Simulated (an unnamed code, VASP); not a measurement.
# Cross-check of WSeS between VASP and the unnamed code

Aim: how closely do two programs agree when they are given the same cell, functional and k mesh? The structure shown is the start of the unnamed-code relaxation below; VASP solves that cell, so the two are compared at the walk's first step.

Method: plane waves, with VASP 6.6.1 beside it; PBE with D3(BJ), in the unnamed code.

## 1. The structure

The cell holds 3 atoms: 1 W, 1 S and 1 Se. Cell: a = 3.252 Å, b = 3.253 Å, c = 33.700 Å, α = 90.0°, β = 90.0°, γ = 120.0°. Vacuum lies along c.

## 2. The unnamed code: relaxation, PBE with D3(BJ)

The unnamed code runs on its PAW soft_1 files.

The two programs are compared at the cell with which this relaxation starts, whose forces are those of its first step.

input.yaml reads:

```yaml
crystal:
  lattice:
    - [3.2525, 0.0, 0.0]
    - [-1.62625, 2.8167476258, 0.0]
    - [0.0, 0.0, 33.7]
  atoms:
    - { symbol: W, position: [0.3333333333, 0.6666666667, 0.5] }
    - { symbol: S, position: [0.6666666667, 0.3333333333, 0.5480712166] }
    - { symbol: Se, position: [0.6666666667, 0.3333333333, 0.4519287834] }
  periodic: [true, true, false]
kpoints:
  mp_grid: { grid: [9, 9, 1] }
hamiltonian:
  xc: pbe
  dispersion: d3bj
  pseudopotentials: { kind: paw, paw: { folder: soft_1 } }
scf:
  occupations: { method: fermi_dirac, width: 0.02 }
relax:
  f_tol: 0.01
  max_steps: 100
  cell: {}
```

Started as:

```sh
$ dft run input.yaml --threads 4 --pin off --max-ram 17510MiB --backend cpu --events-out ev --progress --plain --runs-dir out
```

Numbers of over 12 decimals in the logs are rounded to 6 here.

The program printed:

```text
Engine: dft, aarch64-unknown-linux-gnu
Pseudopotentials: kind: paw
Pseudopotential: W, paw, valence charge 14, recommended cutoff 420 eV (normal), soft_1/W.paw
Pseudopotential: S, paw, valence charge 6, recommended cutoff 420 eV (normal), soft_1/S.paw
Pseudopotential: Se, paw, valence charge 16, recommended cutoff 420 eV (normal), soft_1/Se.paw
Functional definition: PBE
  parameter kappa = 0.804
  parameter beta = 0.066725
  exchange = pbe_x(kappa = kappa, mu = beta*pi^2/3)
  correlation = pbe_c(beta = beta)
Crystal: 3 atoms, lattice volume = 308.742 Å³
Basis set: ecut = 420 eV, 6161 PW (Γ), exchange–correlation on 48×48×480 points (8 copies of the dense FFT grid, shifted against one another)
Bands: 22, of which v1, the nominal top of the filled ones, is band 18 counted from 1 (17 counted from 0)
Symmetry: 6 space group operations
Space group: P3m1 (ITA 156), of the structure as read, at distance tolerance 6.8e-5 Å
k-points: 12 of 81 (time reversal used)
Non-local potential: W, projectors of the file, l = 0: 3, l = 1: 2, l = 2: 2, l = 3: 1
Non-local potential: S, projectors of the file, l = 0: 2, l = 1: 2, l = 2: 1
Non-local potential: Se, projectors of the file, l = 0: 2, l = 1: 2, l = 2: 3, l = 3: 1
PAW form: soft (Blöchl's): semilocal exchange-correlation on the pseudo side does not see the compensation charge
PAW one-centre angular grid: W, 590 points (default); XC on 64 Gauss nodes
PAW one-centre angular grid: S, 110 points (default); XC on 64 Gauss nodes
PAW one-centre angular grid: Se, 590 points (default); XC on 64 Gauss nodes
Initial density: superposition of atomic densities (neutral atoms: chi_scale 0, normalization atom)
Initial wavefunctions: pseudopotential atomic-orbital guess
Functional: x = pbe(κ = 0.804, μ = 0.219515), c = pbe(β = 0.066725)
SCF iter   1: F=—  HF=-16760.308310 eV  |F-HF|=—  |Δ(HF+E_count)|=         —  Δρ=1.75e-2  dr2=1.32e0  ethr=3.10e-3  ⟨swp⟩=17.8  Hψ=2352  notcnv=0
preconditioner: auto → Resta (q_TF=auto, 1.907 Å⁻¹)  ε∞=2.1  [insulator: Δε(μ)=1.647 eV  Ē_g=8.702 eV  σ=0.020 eV  W_gap=1.00  n_scr=20 (ndim 8)  ℏωp=9.0 eV  f_vac=0.784  D(μ)=0.00/eV (n_scr^D=0)  ε∞_Penn≈2.1  vacuum switching on, ρ_ref=5.5e-3 e/Å³]
SCF iter   2: F=—  HF=-16760.064449 eV  |F-HF|=—  |Δ(HF+E_count)|=   2.44e-1  Δρ=8.65e-3  dr2=1.03e0  ethr=3.10e-3  ⟨swp⟩=4.0  Hψ=589  notcnv=0
SCF iter   3: F=—  HF=-16760.079332 eV  |F-HF|=—  |Δ(HF+E_count)|=   1.49e-2  Δρ=7.24e-3  dr2=1.21e0  ethr=2.85e-3  ⟨swp⟩=4.2  Hψ=480  notcnv=0
SCF iter   4: F=—  HF=-16759.961469 eV  |F-HF|=—  |Δ(HF+E_count)|=   1.18e-1  Δρ=2.45e-3  dr2=1.92e-2  ethr=2.85e-3  ⟨swp⟩=3.4  Hψ=456  notcnv=0
SCF iter   5: F=—  HF=-16759.965284 eV  |F-HF|=—  |Δ(HF+E_count)|=   3.82e-3  Δρ=1.65e-3  dr2=8.48e-3  ethr=5.33e-5  ⟨swp⟩=4.1  Hψ=666  notcnv=0
SCF iter   6: F=—  HF=-16759.963936 eV  |F-HF|=—  |Δ(HF+E_count)|=   1.35e-3  Δρ=5.70e-4  dr2=1.34e-3  ethr=2.36e-5  ⟨swp⟩=3.6  Hψ=562  notcnv=0
SCF iter   7: F=—  HF=-16759.963868 eV  |F-HF|=—  |Δ(HF+E_count)|=   6.78e-5  Δρ=1.66e-4  dr2=1.23e-4  ethr=3.72e-6  ⟨swp⟩=2.4  Hψ=449  notcnv=0
SCF iter   8: F=—  HF=-16759.963876 eV  |F-HF|=—  |Δ(HF+E_count)|=   8.38e-6  Δρ=2.51e-5  dr2=1.65e-6  ethr=3.43e-7  ⟨swp⟩=3.0  Hψ=483  notcnv=0
SCF iter   9: F=—  HF=-16759.963815 eV  |F-HF|=—  |Δ(HF+E_count)|=   6.12e-5  Δρ=7.70e-6  dr2=2.57e-7  ethr=4.60e-9  ⟨swp⟩=3.7  Hψ=598  notcnv=0
SCF iter  10: F=-16759.963815 eV  HF=-16759.963815 eV  |F-HF|=9.44e-9  |Δ(HF+E_count)|=   3.07e-8  Δρ=1.98e-6  dr2=2.38e-8  ethr=2.78e-10  ⟨swp⟩=8.2  Hψ=1357  notcnv=0
SCF 1 converged in 10 iterations: F = -16759.963815 eV  dr2 = 2.38e-8
  greatest PAW one-centre occupation: 1.000 electrons in one spin orbital (limit 2), on the Se atom at site 2 (counted from 0), in its partial waves of l = 2
relax step   1: F+E_penalty+E_count = -16759.96381495 eV  Δ(F+E_penalty+E_count) = +0.000e0 eV  max|allowed force component| = 2.640e0 eV/Å  Δτ_max = 0.0000 Å  P = -1.112 N/m  Ω = 308.742 Å³  fix = [c, alpha, beta]  reactions: c +0.000 N/m  (10 SCF iters, dr2 threshold 1.00e-7 eV, accepted)
[...]
relax step   4: F+E_penalty+E_count = -16760.08758617 eV  Δ(F+E_penalty+E_count) = -4.270e-4 eV  max|allowed force component| = 3.487e-2 eV/Å  Δτ_max = 0.0044 Å  P = -0.025 N/m  Ω = 303.154 Å³  energy of the carried Pulay correction = +2.743e-4 eV  fix = [c, alpha, beta]  reactions: c -0.000 N/m  (6 SCF iters, dr2 threshold 3.00e-7 eV, accepted)
[...]
relax step   5: F+E_penalty+E_count = -16760.08764918 eV  Δ(F+E_penalty+E_count) = -6.301e-5 eV  max|allowed force component| = 1.381e-2 eV/Å  Δτ_max = 0.0030 Å  P = +0.048 N/m  Ω = 302.641 Å³  energy of the carried Pulay correction = +2.997e-4 eV  fix = [c, alpha, beta]  reactions: c +0.000 N/m  (6 SCF iters, dr2 threshold 7.60e-8 eV, accepted)
[...]
relax step   6: F+E_penalty+E_count = -16760.08765753 eV  Δ(F+E_penalty+E_count) = -8.342e-6 eV  max|allowed force component| = 1.359e-4 eV/Å  Δτ_max = 0.0010 Å  P = +0.003 N/m  Ω = 302.866 Å³  energy of the carried Pulay correction = +2.886e-4 eV  fix = [c, alpha, beta]  reactions: c +0.000 N/m  (7 SCF iters, dr2 threshold 1.19e-8 eV, accepted)
[...]
relax step   7: F+E_penalty+E_count = -16760.08737599 eV  Δ(F+E_penalty+E_count) = +2.815e-4 eV  max|allowed force component| = 6.019e-5 eV/Å  Δτ_max = 0.0000 Å  P = +0.002 N/m  Ω = 302.866 Å³  fix = [c, alpha, beta]  reactions: c +0.000 N/m  stress off target by 1.64e-3 N/m on what of the cell is left free  SCF on the basis re-selected at this cell (its energy is not comparable with the rows above)  (7 SCF iters)
basis re-selected at this cell: Δ(F+E_penalty+E_count) = +2.815e-4 eV, ΔP = -0.001 N/m vs the last step (what re-selecting the basis moved, of the pressure what is left beyond the Pulay correction that the steps carried, after the strain that the cell walked since its last selection, with what the two solves' SCF thresholds leave and, on support functions, any second-order correction that the steps lacked; it is no m [...]
SCF converged after 7 iterations
Free energy (F): -16760.087376 eV
Harris-Foulkes:  -16760.087376 eV  (|F-HF|=1.35e-10)
Internal energy: -16760.087376 eV  (E = F + TS)
E sigma→0 (E₀):  -16760.087376 eV
Fermi energy:    -4.488310 eV
--- Per-component energies (eV) ---
  E_band       = -1141.879807
  E_kinetic    = 639.199702
  E_local      = -93808.756596  (includes V_loc(G=0)·N_el)
  E_nonlocal   = -345.130246
  E_hartree    = 46568.678947
  E_xc         = -442.231355
  E_vxc        = -405.205650  (∫ρ·V_xc dr)
  E_paw        = -11316.022675  (= ΣΔE_a)
  E_vpaw       = -359.344768  (= ΣTr[D̂ρ^β])
  E_aug_tail   = -0.000216  (compensation charges beyond the density's cutoff)
  E_ewald      = 41945.146320
  E_disp       = -0.971256  (pairwise vdW)
  E_smearing   = -0.000000  (= −TS)
  E_closure    = -0.000000  (closes the sum)
  Σ components = -16760.087376   (vs F -16760.087376, Δ=0.00e0)
--- Forces (eV/Å), atoms counted from 1 ---
  atom   1  W      0.00000000    -0.00000000    -0.00004954
  atom   2  S      0.00000000    -0.00000000     0.00005995
  atom   3  Se    -0.00000000     0.00000000    -0.00001112
  max |Σ_I F_I| component: 7.03e-7 eV/Å
--- 2D stress c σ (N/m, compression-positive) ---
        0.001638       0.000000      -0.000000
        0.000000       0.001638       0.000000
       -0.000000       0.000000       0.000000
  P = ½ c Tr σ = 0.0016 N/m
--- Relaxed structure (6 steps of the walk, 6 accepted, 1 SCFs on fresh bases) ---
  F+E_penalty+E_count = -16760.08737599 eV   max|allowed force component| = 6.019e-5 eV/Å   (the final SCF, on the basis selected at the relaxed cell)
  cell:  # Å, volume = 302.8658 Å³
    - [3.221401, 0.0, 0]
    - [-1.610701, 2.789815, 0]
    - [0, 0, 33.7]
  atoms:
    - { symbol: W, position: [0.333333, 0.666667, 0.501736] }
    - { symbol: S, position: [0.666667, 0.333333, 0.547513] }
    - { symbol: Se, position: [0.666667, 0.333333, 0.450751] }
```

Wall time 16 s (4 threads of Arm Neoverse V1, shared host); peak memory 0.6 GiB.

## 3. VASP: single point, PBE with D3(BJ), start cell

The same cell, functional, mesh and smearing now go to VASP, with its own data sets.

Lines of VASP's logs that name or quote its potential files are left out.

INCAR reads:

```
SYSTEM = WSeS
PREC = Accurate
ENCUT = 520
EDIFF = 1E-06
NELM = 120
ISMEAR = -1
SIGMA = 0.02
LREAL = .FALSE.
ALGO = Normal
GGA = PE
IVDW = 12
NBANDS = 15
LASPH = .TRUE.
LORBIT = 11
LWAVE = .FALSE.
LCHARG = .FALSE.
ISIF = 2
LDIPOL = .TRUE.
IDIPOL = 3
DIPOL = 0.5 0.5 0.5
LVHAR = .TRUE.
GGA_COMPAT = .FALSE.
EFERMI = MIDGAP
NELMDL = -8
KPAR = 2
```

POSCAR reads:

```
WSeS
1.0
    3.2525000000      0.0000000000      0.0000000000
   -1.6262500000      2.8167480000      0.0000000000
    0.0000000000      0.0000000000     33.7000000000
W S Se
1 1 1
Direct
    0.3333333333      0.6666666667      0.5000000000
    0.6666666667      0.3333333333      0.5480712166
    0.6666666667      0.3333333333      0.4519287834
```

KPOINTS reads:

```
Automatic mesh
0
Gamma
9 9 1
0 0 0
```

The projector-augmented-wave data sets are W, S and Se (PBE family, release 64).

Started as:

```sh
$ mpirun -np 2 vasp_std
```

The program printed:

```text
[banner, memory and clock lines left out]
running    2 mpi-ranks, on    1 nodes
 distrk:  each k-point on    1 cores,    2 groups
 distr:  one band on    1 cores,    1 groups

 POSCAR found type information on POSCAR W S Se
 POSCAR found :  3 types and       3 ions
 LDA part: xc-table for (Slater+PW92), standard interpolation
 POSCAR, INCAR and KPOINTS ok, starting setup
 FFT: planning ... GRIDC
 FFT: planning ... GRID_SOFT
 FFT: planning ... GRID
 WAVECAR not read
 entering main loop
       N       E                     dE             d eps       ncg     rms          rms(c)
DAV:   1     0.140903400067E+03    0.14090E+03   -0.54187E+03   360   0.825E+02
DAV:   2    -0.385972011223E+01   -0.14476E+03   -0.13305E+03   615   0.149E+02
DAV:   3    -0.234130249644E+02   -0.19553E+02   -0.19351E+02   507   0.715E+01
DAV:   4    -0.238219849853E+02   -0.40896E+00   -0.40636E+00   466   0.134E+01
DAV:   5    -0.238308311074E+02   -0.88461E-02   -0.88383E-02   501   0.186E+00
DAV:   6    -0.238311258680E+02   -0.29476E-03   -0.29474E-03   451   0.353E-01
DAV:   7    -0.238311403129E+02   -0.14445E-04   -0.14445E-04   529   0.755E-02
DAV:   8    -0.238311411403E+02   -0.82743E-06   -0.82739E-06   468   0.177E-02    0.240E+01
DAV:   9    -0.227810926059E+02    0.10500E+01   -0.30026E+00   553   0.131E+01    0.996E+00
DAV:  10    -0.226591460715E+02    0.12195E+00   -0.13097E+00   465   0.898E+00    0.568E+00
DAV:  11    -0.225533803119E+02    0.10577E+00   -0.18571E-01   472   0.398E+00    0.498E-01
DAV:  12    -0.225532578075E+02    0.12250E-03   -0.33339E-02   521   0.124E+00    0.326E-01
DAV:  13    -0.225518824050E+02    0.13754E-02   -0.33266E-03   493   0.402E-01    0.137E-01
DAV:  14    -0.225516963661E+02    0.18604E-03   -0.30890E-04   493   0.119E-01    0.954E-02
[...]
DAV:  18    -0.225517214662E+02   -0.17256E-03   -0.38758E-05   486   0.269E-02    0.549E-03
DAV:  19    -0.225518296948E+02   -0.10823E-03   -0.53178E-06   493   0.112E-02    0.311E-03
DAV:  20    -0.225518807197E+02   -0.51025E-04   -0.15358E-06   473   0.650E-03    0.199E-03
DAV:  21    -0.225519033060E+02   -0.22586E-04   -0.41451E-07   427   0.280E-03    0.252E-03
DAV:  22    -0.225519255963E+02   -0.22290E-04   -0.41260E-07   407   0.196E-03    0.129E-03
DAV:  23    -0.225519344883E+02   -0.88920E-05   -0.12624E-07   376   0.162E-03    0.687E-04
DAV:  24    -0.225519415659E+02   -0.70776E-05   -0.17291E-07   349   0.137E-03    0.654E-04
DAV:  25    -0.225519419903E+02   -0.42445E-06   -0.21657E-08   383   0.488E-04
   1 F= -.23506490E+02 E0= -.23506490E+02  d E =-.358967E-19
```

OUTCAR, selected parts (step 3):

```text
ion  position               nearest neighbor table
   1  0.333  0.667  0.500-   2 2.48   3 2.48   2 2.48   3 2.48   2 2.48   3 2.48
   2  0.667  0.333  0.548-   1 2.48   1 2.48   1 2.48
   3  0.667  0.333  0.452-   1 2.48   1 2.48   1 2.48

  LATTYP: Found a hexagonal cell.
 ALAT       =     3.2525000000
 C/A-ratio  =    10.3612605688

 Subroutine GETGRP returns: Found  6 space group operations
 (whereof  6 operations were pure point group operations)

The static configuration has the point symmetry C_3v.

 Found     12 irreducible k-points:

   k-points           NKPTS =     12   k-points in BZ     NKDIM =     12   number of bands    NBANDS=     15

   dimension x,y,z NGX =    24 NGY =   24 NGZ =  252
   dimension x,y,z NGXF=    48 NGYF=   48 NGZF=  504

   ENCUT  =  520.0 eV  38.22 Ry    6.18 a.u.   6.05  6.05 62.66*2*pi/ulx,y,z

   NELECT =      18.0000    total number of electrons

 k-points in reciprocal lattice and weights: Automatic mesh
   0.00000000  0.00000000  0.00000000       0.012
   0.11111111  0.00000000  0.00000000       0.074
   0.22222222  0.00000000  0.00000000       0.074
   0.33333333  0.00000000  0.00000000       0.074
   0.44444444  0.00000000  0.00000000       0.074
   0.11111111  0.11111111  0.00000000       0.074
   0.22222222  0.11111111  0.00000000       0.148
   0.33333333  0.11111111  0.00000000       0.148
   0.44444444  0.11111111  0.00000000       0.074
   0.22222222  0.22222222  0.00000000       0.074
   0.33333333  0.22222222  0.00000000       0.148
   0.33333333  0.33333333  0.00000000       0.025

 dipolmoment           0.000000      0.000000      0.030083 electrons x Angstroem

 average (electrostatic) potential at core
       1 -49.2005       2 -94.8480       3 -61.7036

 E-fermi :  -2.6097

 k-point     1 :       0.0000    0.0000    0.0000
  band No.  band energies     occupation
    ...
      5      -6.0276      2.00000
      6      -5.5262      2.00000
      7      -4.8488      2.00000
      8      -4.8488      2.00000
      9      -3.6261      2.00000
     10      -0.8167      0.00000
     11      -0.8167      0.00000
     12      -0.0507      0.00000
     13      -0.0507      0.00000
     14       1.0671      0.00000
    ...

 k-point     2 :       0.1111    0.0000    0.0000
  band No.  band energies     occupation
    ...
      5      -6.0251      2.00000
      6      -5.8451      2.00000
      7      -5.1437      2.00000
      8      -4.7087      2.00000
      9      -3.7194      2.00000
     10      -1.0733      0.00000
     11      -0.7706      0.00000
     12      -0.5831      0.00000
     13       0.0253      0.00000
     14       1.4652      0.00000
    ...

 k-point     3 :       0.2222    0.0000    0.0000
  band No.  band energies     occupation
    ...
      5      -6.8808      2.00000
      6      -5.7454      2.00000
      7      -5.3701      2.00000
      8      -4.9552      2.00000
      9      -4.1714      2.00000
     10      -1.3355      0.00000
     11      -0.9772      0.00000
     12      -0.6117      0.00000
     13       0.4860      0.00000
     14       2.1397      0.00000
    ...

 Edisp (eV)   -0.95455

  Total      -0.83922    -0.83922     0.06022    -0.00000     0.00000     0.00000
  in kB      -4.35505    -4.35505     0.31253    -0.00000     0.00000     0.00000
  external pressure =       -2.80 kB  Pullay stress =        0.00 kB

  energy-cutoff  :      520.00
  volume of cell :      308.74
      direct lattice vectors                 reciprocal lattice vectors
     3.252500000  0.000000000  0.000000000     0.307455803  0.177509667  0.000000000
    -1.626250000  2.816748000  0.000000000     0.000000000  0.355019334  0.000000000
     0.000000000  0.000000000 33.700000000     0.000000000  0.000000000  0.029673591

 POSITION                                       TOTAL-FORCE (eV/Angst)
 -----------------------------------------------------------------------------------
     -0.00000      1.87783     16.85000         0.000000      0.000000      2.664685
      1.62625      0.93892     18.47000         0.000000     -0.000000     -1.308099
      1.62625      0.93892     15.23000        -0.000000     -0.000000     -1.356586
 -----------------------------------------------------------------------------------
    total drift:                               -0.000000     -0.000001     -0.000150

  FREE ENERGIE OF THE ION-ELECTRON SYSTEM (eV)
  ---------------------------------------------------
  free  energy   TOTEN  =       -23.5064903618 eV

  energy  without entropy=      -23.5064903618  energy(sigma->0) =      -23.50649036

 vacuum level on the upper side and lower side of the slab         2.284         1.690

 total charge
# of ion       s       p       d       tot
------------------------------------------
    1        0.546   0.651   4.186   5.383
    2        1.360   2.317   0.000   3.677
    3        1.473   2.395   0.080   3.948
--------------------------------------------------
tot          3.379   5.363   4.266  13.008

[... 3 further parts left out ...]
```

## 4. Side by side

Known differences besides the potentials themselves: the unnamed code cuts the interaction across the vacuum, VASP repeats the sheet with a dipole correction (LDIPOL); the data sets hold 36 valence electrons in the unnamed code (on its PAW soft_1 files) and 18 in VASP; the cutoff is 420 eV in the unnamed code and 520 eV in VASP. Total energies have different zeros and are not compared.

Forces (eV/Å; atoms numbered as in POSCAR):

```
atom       unnamed x, y, z          VASP x, y, z
  W1   0.000, 0.000, 2.640   0.000, 0.000, 2.665
  S2  0.000, 0.000, -1.243  0.000, 0.000, -1.308
 Se3  0.000, 0.000, -1.397  0.000, 0.000, -1.357
```

The forces differ by 27 meV/Å r.m.s., which is 2.5 % of the r.m.s. force of 1.088 eV/Å (both taken over all components). Where the cell holds vacuum, a pressure given here is an average over it and none of the material.

## 5. Summary of results

```yaml
r_m_s_force_difference_single_point_pbe_with_d3_bj_start_cell: 2.5 % of the r.m.s. force
```

**Reading.** The r.m.s. force difference is 2.5 % of the r.m.s. force (single point, PBE with D3(BJ), start cell), within the 3 % picked in this series as the mark of a large difference. The data sets hold unlike numbers of valence electrons (36 in the unnamed code and 18 in VASP), so part of the differences may come from the potentials. Such differences can come from data sets, numerical settings and the points named under the comparisons, not from the functional's error against experiment.

[Lines on the potential files, build, host, timing and source positions are cut from VASP's logs without a mark.]

[Logs are printed without paths, hosts, clocks, repeated set-up lines and the standing remarks that a program may print on its own settings, such as how far it seeks lower states.]

[Hosts, paths, dates, database ids (printed as entryN), source tags and the programs' standing remarks are cut or masked in the printed files.]

[VASP runs that did not converge can be left out without a line of their own.]
